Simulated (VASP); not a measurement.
# TeRu (F-43m) in VASP: a series of runs

Runs on TeRu. Level: r2SCAN+U. Tasks: single point.

Program: VASP 6.6.1. These are calculated values, not measurements. Logs are shortened: lines on timing, memory, paths and dates and some standing lists are left out, and cuts for length are marked.

**1. The structure**

Symmetry: F-43m, No. 216, cubic system. The conventional cell has a = 6.228 Å, b = 6.228 Å, c = 6.228 Å, α = 90.00°, β = 90.00°, γ = 90.00°. Around Ru (site symmetry -43m) lie 4 Te at 2.70 Å. Around Te (site symmetry -43m) lie 4 Ru at 2.70 Å.

The cell comes from a database or a generator and needn't be the stable form of this composition.

**2. Single point, r2SCAN+U, collinear spin, ferromagnetic start**

INCAR reads:

```
ALGO = Normal ; EDIFF = 1E-6
ENCUT = 520 ; ISIF = 2
ISMEAR = 0 ; ISPIN = 2
LASPH = T ; LCHARG = F
LDAU = T ; LDAUJ = 0 0
LDAUL = 2 -1 ; LDAUPRINT = 1
LDAUTYPE = 2 ; LDAUU = 6 0
LMAXMIX = 4 ; LMIXTAU = T
LORBIT = 11 ; LREAL = F
LWAVE = F ; MAGMOM = 1 0
METAGGA = R2SCAN ; NELM = 80
PREC = Accurate ; SIGMA = 0.05
```

KPOINTS reads:

```
k-points
0
Gamma
  5 5 5
```

POSCAR reads:

```
TeRu
1.0
    0.0000000000      3.1139297200      3.1139297200
    3.1139297200      0.0000000000      3.1139297200
    3.1139297200      3.1139297200      0.0000000000
Ru Te
1 1
Direct
    0.0000000000      0.0000000000      0.0000000000
    0.2500000000      0.2500000000      0.2500000000
```

Potentials or basis: VASP PAW PBE potentials, release 64 (Ru_pv, Te).

On the command line:

```
cat potpaw_PBE.64/Ru_pv/POTCAR potpaw_PBE.64/Te/POTCAR > POTCAR
mpirun -np 1 vasp_std > vasp.out
```

OUTCAR:

```text
EDIFF = 1E-6
   ENCUT = 520
   ISIF = 2
   ISMEAR = 0
   ISPIN = 2
   LASPH = T
   LORBIT = 11
   LREAL = F
   METAGGA = R2SCAN
   NELM = 80
   PREC = Accurate

 ion  position               nearest neighbor table
   1  0.000  0.000  0.000-   2 2.70   2 2.70   2 2.70   2 2.70
   2  0.250  0.250  0.250-   1 2.70   1 2.70   1 2.70   1 2.70

  LATTYP: Found a face centered cubic cell.
 ALAT       =     6.2278594400

  Lattice vectors:

 A1 = (   0.0000000000,   3.1139297200,   3.1139297200)
 A2 = (   3.1139297200,   0.0000000000,   3.1139297200)
 A3 = (   3.1139297200,   3.1139297200,   0.0000000000)

Analysis of symmetry for initial positions (statically):
=====================================================================
 Subroutine PRICEL returns:
 Original cell was already a primitive cell.

 Routine SETGRP: Setting up the symmetry group for a
 face centered cubic supercell.

 Subroutine GETGRP returns: Found 24 space group operations
 (whereof 24 operations were pure point group operations)
 out of a pool of 48 trial point group operations.

The static configuration has the point symmetry T_d .

Analysis of symmetry for dynamics (positions and initial velocities):
=====================================================================
 Subroutine PRICEL returns:
 Original cell was already a primitive cell.

 Routine SETGRP: Setting up the symmetry group for a
 face centered cubic supercell.

 Subroutine GETGRP returns: Found 24 space group operations
 (whereof 24 operations were pure point group operations)
 out of a pool of 48 trial point group operations.

The dynamic configuration has the point symmetry T_d .

Analysis of structural, dynamic, and magnetic symmetry:
=====================================================================
 Subroutine PRICEL returns:
 Original cell was already a primitive cell.

 Routine SETGRP: Setting up the symmetry group for a
 face centered cubic supercell.

 Subroutine GETGRP returns: Found 24 space group operations
 (whereof 24 operations were pure point group operations)
 out of a pool of 48 trial point group operations.

The overall configuration has the point symmetry T_d .

 Subroutine INISYM returns: Found 24 space group operations
 (whereof 24 operations are pure point group operations),
 and found     1 'primitive' translations

----------------------------------------------------------------------------------------

                                     Primitive cell

  volume of cell :      60.3888

  direct lattice vectors                    reciprocal lattice vectors
     0.000000000  3.113929720  3.113929720    -0.160568813  0.160568813  0.160568813
     3.113929720  0.000000000  3.113929720     0.160568813 -0.160568813  0.160568813
     3.113929720  3.113929720  0.000000000     0.160568813  0.160568813 -0.160568813

  length of vectors
     4.403761642  4.403761642  4.403761642     0.278113343  0.278113343  0.278113343

  position of ions in fractional coordinates (direct lattice)
     0.000000000  0.000000000  0.000000000
     0.250000000  0.250000000  0.250000000

  ion indices of the primitive-cell ions
   primitive index   ion index
                 1           1
                 2           2

----------------------------------------------------------------------------------------

 KPOINTS: k-points

Automatic generation of k-mesh.
 Grid dimensions read from file:
 generate k-points for:    5    5    5

 Generating k-lattice:

  Cartesian coordinates                     Fractional coordinates (reciprocal lattice)
    -0.032113763  0.032113763  0.032113763     0.200000000  0.000000000  0.000000000
     0.032113763 -0.032113763  0.032113763     0.000000000  0.200000000  0.000000000
     0.032113763  0.032113763 -0.032113763     0.000000000  0.000000000  0.200000000

  Length of vectors
     0.055622669  0.055622669  0.055622669

  Shift w.r.t. Gamma in fractional coordinates (k-lattice)
     0.000000000  0.000000000  0.000000000

 Subroutine IBZKPT returns following result:
 ===========================================

 Found     10 irreducible k-points:

 Following reciprocal coordinates:
            Coordinates               Weight
  0.000000  0.000000  0.000000      1.000000
  0.200000  0.000000  0.000000      8.000000
  0.400000  0.000000  0.000000      8.000000
  0.200000  0.200000  0.000000      6.000000
  0.400000  0.200000  0.000000     24.000000
 -0.400000  0.200000  0.000000     24.000000
 -0.200000  0.200000  0.000000     12.000000
  0.400000  0.400000  0.000000      6.000000
 -0.400000  0.400000  0.000000     12.000000
 -0.400000  0.400000  0.200000     24.000000
[... 39 lines left out ...]
  volume/ion in A,a.u.               =      30.19       203.76
  Fermi-wavevector in a.u.,A,eV,Ry     =   1.132659  2.140416 17.455152  1.282917
  Thomas-Fermi vector in A             =   2.269361
   LORBIT       =     11    0 simple, 1 ext, 2 COOP (PROOUT), +10 PAW based schemes
 LDA+U is selected, type is set to LDAUTYPE =  2
   angular momentum for each species LDAUL =     2   -1
   U (eV)           for each species LDAUU =   6.0  0.0
   J (eV)           for each species LDAUJ =   0.0  0.0
   METAGGA = R2SCAN    functional components
   LHFCALC =     F    Hartree Fock is set to
   AEXX    =    0.0000 exact exchange contribution
   IVDW    =     0    specifies the selected vdW correction
   LEPSILON=     F    determine dielectric tensor
   LRPA    =     F    only Hartree local field effects (RPA)
 spin polarized calculation
 Gauss-broadening in eV      SIGMA  =   0.05
  energy-cutoff  :      520.00
  volume of cell :       60.39
 maximum number of plane-waves:      1642
 NGX is ok and might be reduce to    36
   NGX = 17   NGY = 17   NGZ = 17

 number of electron      20.0000002 magnetization       0.8934230

 Free energy of the ion-electron system (eV)
  ---------------------------------------------------
  ext. energy  EPLUGINS =         0.00000000
  ---------------------------------------------------
  free energy    TOTEN  =       -48.47201903 eV

  energy without entropy =      -48.46928577  energy(sigma->0) =      -48.47065240

atom =   1  type =  1  l = 2

 onsite density matrix

spin component  1

  0.8270 -0.0000 -0.0000 -0.0000 -0.0000
 -0.0000  0.8270 -0.0000 -0.0000 -0.0000
 -0.0000 -0.0000  0.8483 -0.0000 -0.0000
 -0.0000 -0.0000 -0.0000  0.8270  0.0000
 -0.0000 -0.0000 -0.0000  0.0000  0.8483

spin component  2

  0.0861  0.0000 -0.0000  0.0000  0.0000
  0.0000  0.0861  0.0000  0.0000  0.0000
 -0.0000  0.0000  0.8549  0.0000 -0.0000
  0.0000  0.0000  0.0000  0.0861  0.0000
  0.0000  0.0000 -0.0000  0.0000  0.8549

 occupancies and eigenvectors

  o =  0.0861  v =  0.0000  0.0000  0.0000  0.0000  0.0000  0.1059 -0.8092  0.0000  0.5779  0.0000      0.0000  0.0000  0.0000  0.0000  0.0000  0.0000  0.0000  0.0000  0.0000  0.0000
  o =  0.0861  v =  0.0000  0.0000  0.0000  0.0000  0.0000  0.6147 -0.4035 -0.0000 -0.6778 -0.0000      0.0000  0.0000  0.0000  0.0000  0.0000  0.0000  0.0000  0.0000  0.0000  0.0000
  o =  0.0861  v =  0.0000  0.0000  0.0000  0.0000  0.0000 -0.7816 -0.4270 -0.0000 -0.4547 -0.0000      0.0000  0.0000  0.0000  0.0000  0.0000  0.0000  0.0000  0.0000  0.0000  0.0000
  o =  0.8270  v =  1.0000  0.0000  0.0000  0.0000  0.0000  0.0000  0.0000  0.0000  0.0000  0.0000      0.0000  0.0000  0.0000  0.0000  0.0000  0.0000  0.0000  0.0000  0.0000  0.0000
  o =  0.8270  v =  0.0000 -0.0753  0.0000  0.9972  0.0000  0.0000  0.0000  0.0000  0.0000  0.0000      0.0000  0.0000  0.0000  0.0000  0.0000  0.0000  0.0000  0.0000  0.0000  0.0000
  o =  0.8270  v =  0.0000 -0.9972 -0.0000 -0.0753 -0.0000  0.0000  0.0000  0.0000  0.0000  0.0000      0.0000  0.0000  0.0000  0.0000  0.0000  0.0000  0.0000  0.0000  0.0000  0.0000
  o =  0.8483  v =  0.0000 -0.0000  0.9907 -0.0000  0.1357  0.0000  0.0000  0.0000  0.0000  0.0000      0.0000  0.0000  0.0000  0.0000  0.0000  0.0000  0.0000  0.0000  0.0000  0.0000
  o =  0.8483  v =  0.0000 -0.0000 -0.1357  0.0000  0.9907  0.0000  0.0000  0.0000  0.0000  0.0000      0.0000  0.0000  0.0000  0.0000  0.0000  0.0000  0.0000  0.0000  0.0000  0.0000
  o =  0.8549  v =  0.0000  0.0000  0.0000  0.0000  0.0000  0.0000 -0.0000  0.9967 -0.0000  0.0817      0.0000  0.0000  0.0000  0.0000  0.0000  0.0000  0.0000  0.0000  0.0000  0.0000
  o =  0.8549  v =  0.0000  0.0000  0.0000  0.0000  0.0000  0.0000  0.0000 -0.0817 -0.0000  0.9967      0.0000  0.0000  0.0000  0.0000  0.0000  0.0000  0.0000  0.0000  0.0000  0.0000

 number of electron      20.0000002 magnetization       2.0000507

 Free energy of the ion-electron system (eV)
  ---------------------------------------------------
  ext. energy  EPLUGINS =         0.00000000
  ---------------------------------------------------
  free energy    TOTEN  =       -45.09948144 eV

  energy without entropy =      -45.09523997  energy(sigma->0) =      -45.09736071

 E-fermi :   4.8755     XC(G=0):  -9.7474

 val. band max:        4.6693631952   @ k =   0.2000   0.0000   0.0000
 cond. band min:       4.8931970946   @ k =   0.4000   0.2000   0.0000
 fundamental gap:      0.2238338994
 Fermi energy:         4.8754879358

 spin component 1

 k-point     1 :       0.0000    0.0000    0.0000
  band No.  band energies     occupation
      1     -39.1969      1.00000
      2     -39.1969      1.00000
      3     -39.1969      1.00000
      4      -6.9821      1.00000
      5      -0.3752      1.00000
      6      -0.3752      1.00000
      7      -0.3752      1.00000
      8       1.7064      1.00000
      9       1.7064      1.00000
     10       6.8946      0.00000
     11       6.8946      0.00000
     12       6.8946      0.00000
[... 150 lines left out ...]
      1     -39.2019      1.00000
      2     -39.1995      1.00000
      3     -39.1987      1.00000
      4      -6.2523      1.00000
      5       0.0277      1.00000
      6       0.2133      1.00000
      7       0.6233      1.00000
      8       1.4466      1.00000
      9       1.6232      1.00000
     10       2.4008      1.00000
     11       3.3471      1.00000
     12       4.4348      1.00000
     13      10.5775      0.00000
     14      11.3760      0.00000
     15      11.6909      0.00000
 Fermi energy:         4.8754879358

 spin component 2

 k-point     1 :       0.0000    0.0000    0.0000
  band No.  band energies     occupation
      1     -36.8022      1.00000
      2     -36.8021      1.00000
      3     -36.8020      1.00000
      4      -7.4195      1.00000
      5       2.5221      1.00000
      6       2.5243      1.00000
      7       2.5733      1.00000
      8       2.5735      1.00000
      9       2.5736      1.00000
     10       8.0916      0.00000
     11      10.6204      0.00000
     12      10.6216      0.00000
[... 151 lines left out ...]
      2     -36.8053      1.00000
      3     -36.8042      1.00000
      4      -6.5587      1.00000
      5       0.5678      1.00000
      6       1.2418      1.00000
      7       2.1273      1.00000
      8       3.1560      1.00000
      9       3.7917      1.00000
     10       6.6056      0.00000
     11       8.1904      0.00000
     12       8.5434      0.00000
     13      11.8309      0.00000
     14      12.0979      0.00000
     15      12.3820      0.00000

------------------------ aborting loop because EDIFF is reached ----------------------------------------

  FORCE on cell =-STRESS in cart. coord.  units (eV):
  Direction    XX          YY          ZZ          XY          YZ          ZX
  --------------------------------------------------------------------------------------
  -------------------------------------------------------------------------------------
  Total        1.0307932      1.0307932      1.0307932      0.0000000      0.0000000      0.0000000
  in kB       27.3480102     27.3480102     27.3480102      0.0000000      0.0000000      0.0000000
  external PRESSURE =      27.3480102 kB  Pullay stress =       0.0000000 kB

 VOLUME and BASIS-vectors are now :
 -----------------------------------------------------------------------------
  energy-cutoff  :      520.00
  volume of cell :       60.39
      direct lattice vectors                 reciprocal lattice vectors
     0.000000000  3.113929720  3.113929720    -0.160568813  0.160568813  0.160568813
     3.113929720  0.000000000  3.113929720     0.160568813 -0.160568813  0.160568813
     3.113929720  3.113929720  0.000000000     0.160568813  0.160568813 -0.160568813

 POSITION                                       TOTAL-FORCE (eV/Angst)
 -----------------------------------------------------------------------------------
      0.00000      0.00000      0.00000         0.000000      0.000000     -0.000000
      1.55696      1.55696      1.55696        -0.000000     -0.000000      0.000000
 -----------------------------------------------------------------------------------
    total drift:                                0.000000      0.000000      0.000000

  FREE ENERGIE OF THE ION-ELECTRON SYSTEM (eV)
  ---------------------------------------------------
  free  energy   TOTEN  =       -45.0994814407 eV

  energy  without entropy=      -45.0952399742  energy(sigma->0) =      -45.09736071

 total charge

# of ion       s       p       d       tot
------------------------------------------
    1        0.265   6.137   6.102  12.504
    2        1.360   2.052   0.051   3.464
--------------------------------------------------
tot          1.625   8.189   6.154  15.968

 magnetization (x)

# of ion       s       p       d       tot
------------------------------------------
    1        0.035   0.015   2.198   2.249
    2       -0.006  -0.353   0.012  -0.347
--------------------------------------------------
tot          0.030  -0.338   2.210   1.902
```

Run time: 62 s. Hardware: 1 thread of Intel Xeon 6975P-C (Granite Rapids), shared host; peak memory 0.27 GiB.

What came out:

```
Free energy                                           : -45.0995 eV
Pressure                                              : 2.7 GPa
Band gap on the k mesh                                : none (metal or under the smearing width)
Net moment                                            : 2.00 μB per cell
Site moments                                          : Ru +2.25; Te -0.35 μB
Valence electrons inside the program's atomic spheres : Ru 12.50; Te 3.46
```

Levels at points of the mesh, in eV from the Fermi level:
Spin up:
| k point | band 8 | band 9 | band 10 | band 11 | band 12 | band 13 |
| --- | --- | --- | --- | --- | --- | --- |
| (0.00, 0.00, 0.00) | -3.17 | -3.17 | 2.02 | 2.02 | 2.02 | 2.66 |
Spin down:
```
           k point  band 5  band 6  band 7  band 8  band 9  band 10  band 11  band 12  band 13  band 14
(0.00, 0.00, 0.00)   -2.35   -2.35   -2.30   -2.30   -2.30     3.22     5.74     5.75     5.75     6.83
```

Eigenvalues of the final occupation matrices:
| site | spin | trace | eigenvalues |
| --- | --- | --- | --- |
| site 1 d | 1 | 4.18 | 0.83 0.83 0.83 0.85 0.85 |
| site 1 d | 2 | 1.97 | 0.09 0.09 0.09 0.85 0.85 |

Caveat: the PAW data sets were made with another functional, which shifts forces and pressure a little; the U is typed as a test and isn't derived for this compound. The state reached can hang on the start; a lower one may exist.

[end of part 1 of 3]
